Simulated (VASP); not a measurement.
```
WC
1.0
    1.45263    -2.54099     0.00000
    1.45263     2.54099     0.00000
    0.00000     0.00000     2.76869
W C
1 1
Cartesian
  0.00000   0.00000   0.00000
  1.52684   0.84700   1.38435
```

All values below come from PBE GGA, VASP's PBE PAW potentials (set 64) (plane waves; VASP 6.6.1). Run with 520 eV cut-off, 13×13×12 Γ-centred mesh, first-order Methfessel-Paxton smearing of 0.10 eV, potentials W_sv C.

Q: Give the force on each atom (eV/Å).

A: 
| atom | Fx | Fy | Fz |
|---|---|---|---|
| W1 | 1.280 | -0.113 | 0.000 |
| C2 | -1.280 | 0.113 | 0.000 |

Q: Give the stress tensor in GPa (positive for a compressed cell).

A: 
```
10.50  -3.72   0.00
-3.72   4.93   0.00
 0.00   0.00  31.81
```
The pressure is its mean diagonal, 15.74 GPa.

The compound is WC in the wc structure. The cell was not relaxed at this level, atoms are displaced from their ideal sites.
